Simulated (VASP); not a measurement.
All values below come from PW91 GGA, VASP's PBE PAW potentials (set 64) (plane waves; VASP).

A VASP calculation is set up with these files.

**INCAR**
```
SYSTEM = N atom
PREC = Normal; ENCUT = 520; LREAL = .False.
LASPH = .True.; ISYM = 0
EDIFF = 1E-6; NELM = 200; ALGO = All
ISMEAR = 0; SIGMA = 0.01
GGA = 91
ISPIN = 2; MAGMOM = 3; NUPDOWN = 3
LWAVE = .False.; LCHARG = .False.; LORBIT = 10
```

KPOINTS:
```
Automatic mesh
0
Gamma
1 1 1
0 0 0
```

File POSCAR:
```
N atom
1
   12.0000000000     0.0000000000     0.0000000000
    0.0000000000    12.5000000000     0.0000000000
    0.0000000000     0.0000000000    13.0000000000
N
1
Direct
  0.0000000000   0.0000000000   0.0000000000
```

POTCAR, in this order: N (PBE.64 set). Program: vasp_gam. Read from the step before: WAVECAR.

The run wrote:

OSZICAR:
```
       N       E                     dE             d eps       ncg     rms           ort
SDA:   1    -0.301668774149E+01   -0.30167E+01    0.00000E+00     8   0.260E-02   0.000E+00
CGA:   2    -0.301751202633E+01   -0.82428E-03   -0.82434E-03     8   0.321E-03  -0.112E-05
CGA:   3    -0.301761028382E+01   -0.98257E-04   -0.98348E-04     8   0.698E-04  -0.779E-06
CGA:   4    -0.301762739973E+01   -0.17116E-04   -0.17126E-04     8   0.140E-04  -0.405E-06
CGA:   5    -0.301763105779E+01   -0.36581E-05   -0.36573E-05     8   0.303E-05   0.238E-07
CGA:   6    -0.301763191614E+01   -0.85834E-06   -0.85002E-06     8   0.628E-06   0.161E-06
   1 F= -.30176319E+01 E0= -.30176319E+01  d E =-.283439E-12  mag=     3.0000
```

**OUTCAR**
```
------------------------ aborting loop because EDIFF is reached ----------------------------------------
  FORCE on cell =-STRESS in cart. coord.  units (eV):
  Direction    XX          YY          ZZ          XY          YZ          ZX
  --------------------------------------------------------------------------------------
  Total       -0.0157711     -0.0178487     -0.0146543     -0.0000007     -0.0000000      0.0000000
  in kB       -0.0129580     -0.0146650     -0.0120404     -0.0000005     -0.0000000      0.0000000
  external PRESSURE =      -0.0132211 kB  Pullay stress =       0.0000000 kB
  volume of cell :     1950.00
      direct lattice vectors                 reciprocal lattice vectors
    12.000000000  0.000000000  0.000000000     0.083333333  0.000000000  0.000000000
     0.000000000 12.500000000  0.000000000     0.000000000  0.080000000  0.000000000
     0.000000000  0.000000000 13.000000000     0.000000000  0.000000000  0.076923077
 POSITION                                       TOTAL-FORCE (eV/Angst)
 -----------------------------------------------------------------------------------
      0.00000      0.00000      0.00000        -0.000000      0.000000     -0.000000
 -----------------------------------------------------------------------------------
    total drift:                               -0.000000      0.000000     -0.000000
  FREE ENERGIE OF THE ION-ELECTRON SYSTEM (eV)
  ---------------------------------------------------
  free  energy   TOTEN  =        -3.0176319161 eV

  energy  without entropy=       -3.0176319161  energy(sigma->0) =       -3.01763192

 total charge

# of ion       s       p       d       tot
------------------------------------------
    1        1.363   1.909   0.000   3.272

 magnetization (x)

# of ion       s       p       d       tot
------------------------------------------
    1        0.037   1.909   0.000   1.946
```
(Selected blocks of OUTCAR.)

With three unpaired electrons in a half-filled p shell, the atom is in its quartet ground state.

The cell is a free atom in a box.
